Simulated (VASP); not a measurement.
HWCl6:

```
H W Cl
1.0
     3.23685    1.86880    6.06294
    -3.23685    1.86880    6.06294
     0.00000   -3.73759    6.06294
H W Cl
1 1 6
Direct
  0.50000 0.50000 0.50000
  0.00000 0.00000 0.00000
  0.75772 0.10442 0.38010
  0.38010 0.75772 0.10442
  0.89558 0.61990 0.24228
  0.61990 0.24228 0.89558
  0.24228 0.89558 0.61990
  0.10442 0.38010 0.75772
```

The cell was built by a generator and needn't be a form met in nature.

* Program: VASP 6.6.1
* Task: relaxation of cell and atoms
* Functional: PBE
* Potentials or basis: VASP PAW PBE potentials, release 64 (H, W_sv, Cl)
* Cutoff: 520 eV
* k mesh: 3 × 3 × 3
* Occupations: gaussian, width 0.15 eV
* Spin: no spin polarisation

At the start: pressure -8.6 GPa; volume 27.51 Å³/atom.

Task: Where does the relaxation end?

Result: Over 11 steps the energy falls by 175.1 meV/atom and the volume is 23.36 Å³/atom (-15.1 %); space group R-3 (No. 148, to 0.05 Å).

The path:
```tsv
step	energy change (eV)	largest force (eV/Å)	pressure (GPa)	volume (Å³)
1	0.0000	2.0105	-8.56	220.05
2	-0.8632	1.9843	8.47	176.47
3	-1.3751	0.0412	-0.25	190.72
4	-1.3758	0.0562	-0.07	190.16
5	-1.3750	0.1122	0.21	189.59
6	-1.3844	0.1129	0.24	189.21
7	-1.3899	0.1349	0.19	188.52
8	-1.3919	0.1242	-0.45	189.40
9	-1.3925	0.0959	-0.32	189.12
10	-1.3961	0.0811	-0.37	188.56
11	-1.4007	0.0419	-0.18	186.89
```

Final structure:
```yaml
crystal:
  lattice:
    - [3.10891, 1.79493, 5.58187]
    - [-3.10891, 1.79493, 5.58187]
    - [0.00000, -3.58986, 5.58187]
  atoms:
    - { symbol: H, position: [0.50000, 0.50000, 0.50000] }
    - { symbol: W, position: [0.00000, 0.00000, 0.00000] }
    - { symbol: Cl, position: [0.76614, 0.10239, 0.37312] }
    - { symbol: Cl, position: [0.37312, 0.76614, 0.10239] }
    - { symbol: Cl, position: [0.89761, 0.62688, 0.23386] }
    - { symbol: Cl, position: [0.62688, 0.23386, 0.89761] }
    - { symbol: Cl, position: [0.23386, 0.89761, 0.62688] }
    - { symbol: Cl, position: [0.10239, 0.37312, 0.76614] }
```

Caveat: the k mesh is coarse (spacing up to 0.39 Å⁻¹), so the values aren't converged; the volume moved by over 15 % at a fixed basis, so the end points are rough; an odd number of electrons without spin polarisation forces a metal; a magnetic or distorted state may lie lower; the relaxation stopped at a loose force limit of 0.08 eV/Å, so its end isn't a converged minimum.

The PBE cell relaxation behind this (8 atoms in its input) took 3.3 min of wall time on one MPI rank of Intel Xeon Platinum 8259CL (Skylake/Cascade Lake). The command was `mpirun -np 1 vasp_std > vasp.out`. The host was shared, so the time is rough.
